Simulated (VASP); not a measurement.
Computed with LDA (Ceperley-Alder, Perdew-Zunger), VASP's LDA PAW potentials (set 64) (plane waves; VASP 6.6.1).

VASP input:

File POSCAR:
```
La
14.7671930
  0.2596480590   0.0000000000   0.0000000000
  0.0000000000   0.8235602392   0.0000000000
  0.0000000000   0.0000000000   1.0000000000
La
12
direct
  0.5833330000   0.0000000000   0.3515770000
  0.5833330000   0.5000000000   0.3515770000
  0.5833330000   0.2500000000   0.2031530000
  0.0833330000   0.7500000000   0.2773650000
  0.0833330000   0.0000000000   0.5742120000
  0.0833330000   0.5000000000   0.5742120000
  0.0833330000   0.2500000000   0.4257880000
  0.5833330000   0.7500000000   0.5000000000
  0.5833330000   0.0000000000   0.7968470000
  0.5833330000   0.5000000000   0.7968470000
  0.5833330000   0.2500000000   0.6484230000
  0.0833330000   0.7500000000   0.7226350000
```

### INCAR
```
ALGO = Normal
EDIFF = 1E-6
ENCUT = 300
ISIF = 2
ISMEAR = 0
LASPH = .TRUE.
LCHARG = .FALSE.
LMAXMIX = 6
LREAL = .FALSE.
LWAVE = .FALSE.
NELM = 100
PREC = Accurate
SIGMA = 0.136
SYSTEM = La
```

File KPOINTS:
```
Automatic mesh
0
Gamma
7 3 1
0 0 0
```

POTCAR, in this order: La (LDA.64 set). Program: vasp_std.

What VASP printed:

### OSZICAR
```
       N       E                     dE             d eps       ncg     rms          rms(c)
DAV:   1     0.179573139525E+04    0.17957E+04   -0.32508E+04  1304   0.134E+03
DAV:   2     0.520623952475E+03   -0.12751E+04   -0.12501E+04  1712   0.427E+02
DAV:   3     0.281386999540E+02   -0.49249E+03   -0.48746E+03  1936   0.302E+02
DAV:   4    -0.495857317346E+02   -0.77724E+02   -0.75091E+02  2368   0.123E+02
DAV:   5    -0.650457855205E+02   -0.15460E+02   -0.15089E+02  2528   0.603E+01    0.111E+01
DAV:   6    -0.686865745531E+02   -0.36408E+01   -0.23708E+02  2272   0.514E+01    0.496E+01
DAV:   7    -0.591646448997E+02    0.95219E+01   -0.42687E+02  2200   0.117E+02    0.110E+01
DAV:   8    -0.608741861243E+02   -0.17095E+01   -0.81581E+01  2304   0.378E+01    0.675E+00
DAV:   9    -0.611952925369E+02   -0.32111E+00   -0.13261E+01  2328   0.149E+01    0.521E+00
DAV:  10    -0.609976269193E+02    0.19767E+00   -0.35875E+00  2336   0.788E+00    0.451E+00
DAV:  11    -0.608021478295E+02    0.19548E+00   -0.17820E+00  2272   0.513E+00    0.406E+00
DAV:  12    -0.605541417859E+02    0.24801E+00   -0.82375E-01  2176   0.349E+00    0.344E+00
DAV:  13    -0.602569650352E+02    0.29718E+00   -0.42295E-01  2176   0.251E+00    0.269E+00
DAV:  14    -0.601701852847E+02    0.86780E-01   -0.11185E-01  2296   0.137E+00    0.235E+00
DAV:  15    -0.600655031676E+02    0.10468E+00   -0.56735E-02  2016   0.102E+00    0.197E+00
DAV:  16    -0.598959280114E+02    0.16958E+00   -0.21609E-01  1784   0.184E+00    0.112E+00
DAV:  17    -0.598692915231E+02    0.26636E-01   -0.85143E-02  2216   0.896E-01    0.708E-01
DAV:  18    -0.598509082990E+02    0.18383E-01   -0.36070E-02  2088   0.716E-01    0.405E-01
DAV:  19    -0.598432796406E+02    0.76287E-02   -0.49270E-02  2112   0.729E-01    0.103E-01
DAV:  20    -0.598440589886E+02   -0.77935E-03   -0.79311E-03  2344   0.320E-01    0.126E-01
DAV:  21    -0.598446596887E+02   -0.60070E-03   -0.22833E-03  2280   0.152E-01    0.164E-01
DAV:  22    -0.598440955649E+02    0.56412E-03   -0.11328E-03  2040   0.156E-01    0.109E-01
DAV:  23    -0.598439526842E+02    0.14288E-03   -0.35695E-04  2224   0.627E-02    0.789E-02
DAV:  24    -0.598438502910E+02    0.10239E-03   -0.22045E-04  2016   0.496E-02    0.463E-02
DAV:  25    -0.598438449320E+02    0.53590E-05   -0.59528E-05  2120   0.309E-02    0.368E-02
DAV:  26    -0.598438135949E+02    0.31337E-04   -0.83626E-05  1856   0.319E-02    0.184E-02
DAV:  27    -0.598438065300E+02    0.70649E-05   -0.39920E-05  1824   0.211E-02    0.590E-03
DAV:  28    -0.598438063586E+02    0.17147E-06   -0.17712E-05  1864   0.172E-02    0.320E-03
DAV:  29    -0.598438065080E+02   -0.14946E-06   -0.23062E-06  1240   0.868E-03
   1 F= -.59843807E+02 E0= -.59717206E+02  d E =-.253201E+00
```

OUTCAR:
```
------------------------ aborting loop because EDIFF is reached ----------------------------------------
  FORCE on cell =-STRESS in cart. coord.  units (eV):
  Direction    XX          YY          ZZ          XY          YZ          ZX
  --------------------------------------------------------------------------------------
  Total      -18.0768620    -15.4633227    -14.3486702      0.0000000      0.0000000      0.0000000
  in kB      -42.0590366    -35.9781722    -33.3847349      0.0000000      0.0000000      0.0000000
  external PRESSURE =     -37.1406479 kB  Pullay stress =       0.0000000 kB
  volume of cell :      688.61
      direct lattice vectors                 reciprocal lattice vectors
     3.834273000  0.000000000  0.000000000     0.260805634  0.000000000  0.000000000
     0.000000000 12.161673000  0.000000000     0.000000000  0.082225529  0.000000000
     0.000000000  0.000000000 14.767193000     0.000000000  0.000000000  0.067717677
 POSITION                                       TOTAL-FORCE (eV/Angst)
 -----------------------------------------------------------------------------------
      2.23666      0.00000      5.19181         0.000000      0.073389      0.340859
      2.23666      6.08084      5.19181         0.000000     -0.073389      0.340859
      2.23666      3.04042      3.00000         0.000000      0.000000      0.604533
      0.31952      9.12125      4.09590         0.000000      0.000000      0.407374
      0.31952      0.00000      8.47950         0.000000     -0.011133      0.078890
      0.31952      6.08084      8.47950         0.000000      0.011133      0.078890
      0.31952      3.04042      6.28769         0.000000      0.000000     -0.215885
      2.23666      9.12125      7.38360         0.000000      0.000000     -0.058656
      2.23666      0.00000     11.76719         0.000000     -0.075201     -0.662183
      2.23666      6.08084     11.76719         0.000000      0.075201     -0.662183
      2.23666      3.04042      9.57539         0.000000      0.000000     -0.082275
      0.31952      9.12125     10.67129         0.000000      0.000000     -0.170221
 -----------------------------------------------------------------------------------
    total drift:                               -0.000000      0.000000      0.000055
  FREE ENERGIE OF THE ION-ELECTRON SYSTEM (eV)
  ---------------------------------------------------
  free  energy   TOTEN  =       -59.8438065080 eV

  energy  without entropy=      -59.5906055487  energy(sigma->0) =      -59.71720603
```
(Selected blocks of OUTCAR.)

At this cut-off the stress carries a Pulay error, which pulls relaxed volumes low. The vacuum between sheets is only 6 Å, so neighbouring sheets may still interact. Values per volume refer to the whole cell, vacuum included.

The cell is an unrelaxed slab with vacuum, cut from double-hcp lanthanum, the metal's stable phase at room temperature, with the stacking axis lying in the plane along b. It is slightly strained: the close-packed layers are a little too long along a, relative to their width along c, to be exactly hexagonal, which also affects the stresses.
